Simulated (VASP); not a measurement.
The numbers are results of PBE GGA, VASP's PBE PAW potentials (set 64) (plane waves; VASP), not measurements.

VASP input:

**INCAR**
```
# general
SYSTEM  = Ir, (111) planes slid
PREC    = Normal
ENCUT   = 400   # plane-wave cut-off (eV)
LREAL   = Auto   # projection in real space or not
LASPH   = .TRUE.   # aspherical one-centre terms
SYMPREC = 1E-4

# electronic loop
EDIFF   = 1E-5
NELM    = 100   # most electronic steps
NELMIN  = 4
ALGO    = Normal   # blocked Davidson
LMAXMIX = 6

# smearing
ISMEAR  = 1   # Methfessel-Paxton
SIGMA   = 0.1   # width (eV)

# functional
GGA     = PE   # PBE

# ions
IBRION  = 2
NSW     = 0
ISIF    = 2   # forces and stress, cell fixed
EDIFFG  = -0.03   # ionic stop

# output
LWAVE   = .TRUE.
LCHARG  = .FALSE.
```

**KPOINTS**
```
Automatic mesh
0
Gamma
14 14 2
0 0 0
```

**POSCAR**
```
Ir, (111) planes slid
39.906450
  0.0680413818   0.0000000000   0.0000000000
 -0.0340206909   0.0589255622   0.0000000000
 -0.0297680951  -0.0171866202   0.5000000000
Ir
9
Cart
 -0.0000000170  -0.0000000098   0.0000500000
  0.0340207047   0.0196418617   0.0556055000
 -0.0000000234   0.0392837331   0.1111610000
  0.0340207323   0.0589255457   0.1667165000
  0.0340206951   0.0196418550   0.2222720000
  0.0000000052   0.0392837093   0.2778280000
  0.0340206589   0.0589255807   0.3333835000
  0.0340207237   0.0196418311   0.3889390000
 -0.0000000044   0.0392837026   0.4444945000
```

POTCAR, in this order: Ir (PBE.64 set). Program: vasp_std.

Output

**OSZICAR**
```
       N       E                     dE             d eps       ncg     rms          rms(c)
DAV:   1     0.801120113994E+03    0.80112E+03   -0.30254E+04 10960   0.137E+03
DAV:   2    -0.226160696108E+02   -0.82374E+03   -0.79460E+03 11048   0.481E+02
DAV:   3    -0.790880222008E+02   -0.56472E+02   -0.52883E+02 14984   0.118E+02
DAV:   4    -0.830062585123E+02   -0.39182E+01   -0.36444E+01 15304   0.282E+01
DAV:   5    -0.831563221569E+02   -0.15006E+00   -0.14484E+00 13912   0.452E+00    0.462E+01
DAV:   6    -0.795769969828E+02    0.35793E+01   -0.10791E+01 15224   0.227E+01    0.210E+01
DAV:   7    -0.159412278596E+03   -0.79835E+02   -0.44243E+02 21776   0.164E+02    0.104E+02
DAV:   8    -0.917395204050E+02    0.67673E+02   -0.12537E+02 17464   0.634E+01    0.448E+01
DAV:   9    -0.825679236001E+02    0.91716E+01   -0.42356E+01 17816   0.427E+01    0.204E+01
DAV:  10    -0.779959779852E+02    0.45719E+01   -0.34031E+01 18544   0.320E+01    0.406E+00
DAV:  11    -0.785735004063E+02   -0.57752E+00   -0.55213E+00 15880   0.107E+01    0.568E+00
DAV:  12    -0.784401431482E+02    0.13336E+00   -0.63719E-01 17160   0.698E+00    0.393E+00
DAV:  13    -0.783287384209E+02    0.11140E+00   -0.41401E-01 19440   0.440E+00    0.197E+00
DAV:  14    -0.783308138754E+02   -0.20755E-02   -0.22404E-02 12536   0.872E-01    0.174E+00
DAV:  15    -0.783324357011E+02   -0.16218E-02   -0.14868E-01 19872   0.268E+00    0.118E+00
DAV:  16    -0.783387222809E+02   -0.62866E-02   -0.43180E-02 18360   0.156E+00    0.135E+00
DAV:  17    -0.783339401317E+02    0.47821E-02   -0.70653E-03 17256   0.671E-01    0.118E+00
DAV:  18    -0.783266907086E+02    0.72494E-02   -0.13688E-02 18920   0.772E-01    0.772E-01
DAV:  19    -0.783263834160E+02    0.30729E-03   -0.30472E-03 17560   0.385E-01    0.692E-01
DAV:  20    -0.783255373392E+02    0.84608E-03   -0.83730E-04 17576   0.198E-01    0.557E-01
DAV:  21    -0.783248716494E+02    0.66569E-03   -0.35290E-04 16752   0.107E-01    0.464E-01
DAV:  22    -0.783240934685E+02    0.77818E-03   -0.62532E-04 14280   0.151E-01    0.339E-01
DAV:  23    -0.783232353194E+02    0.85815E-03   -0.23239E-03 20432   0.304E-01    0.111E-01
DAV:  24    -0.783231734271E+02    0.61892E-04   -0.28686E-04 15936   0.954E-02    0.578E-02
DAV:  25    -0.783231765731E+02   -0.31460E-05   -0.12317E-05  7680   0.298E-02
   1 F= -.78323177E+02 E0= -.78323553E+02  d E =0.112982E-02
```

OUTCAR:
```
------------------------ aborting loop because EDIFF is reached ----------------------------------------
  FORCE on cell =-STRESS in cart. coord.  units (eV):
  Direction    XX          YY          ZZ          XY          YZ          ZX
  --------------------------------------------------------------------------------------
  Total        8.0113734      7.8285884     20.8057681      0.1582958      0.4224513      0.7317078
  in kB      100.7491542     98.4504918    261.6484618      1.9906912      5.3126485      9.2017855
  external PRESSURE =     153.6160359 kB  Pullay stress =       0.0000000 kB
  volume of cell :      127.40
      direct lattice vectors                 reciprocal lattice vectors
     2.715290000  0.000000000  0.000000000     0.368284787  0.212629332  0.029235032
    -1.357645000  2.351510000  0.000000000     0.000000000  0.425258664  0.014617518
    -1.187939000 -0.685857000 19.953225000     0.000000000  0.000000000  0.050117212
 POSITION                                       TOTAL-FORCE (eV/Angst)
 -----------------------------------------------------------------------------------
     -0.00000     -0.00000      0.00200         0.026856      0.015505      5.529601
      1.35765      0.78384      2.21902         0.065776      0.037976      0.060192
     -0.00000      1.56767      4.43604         0.031290      0.018065      0.170113
      0.00000     -0.00000      6.65306        -0.002597     -0.001499     -0.072587
      1.35765      0.78384      8.87009         0.000000      0.000000     -0.000000
      0.00000      1.56767     11.08713         0.002597      0.001499      0.072587
     -0.00000      0.00000     13.30415        -0.031290     -0.018065     -0.170113
     -1.35764      0.78384     15.52117        -0.065776     -0.037976     -0.060192
     -0.00000      1.56767     17.73820        -0.026856     -0.015505     -5.529601
 -----------------------------------------------------------------------------------
    total drift:                               -0.000266     -0.000154      0.000612
  FREE ENERGIE OF THE ION-ELECTRON SYSTEM (eV)
  ---------------------------------------------------
  free  energy   TOTEN  =       -78.3231765731 eV

  energy  without entropy=      -78.3243063956  energy(sigma->0) =      -78.32355318
```
(Selected blocks of OUTCAR.)

The cell is a supercell, built from Ir (fcc). VASP warned that the highest band is occupied, so more bands are needed.
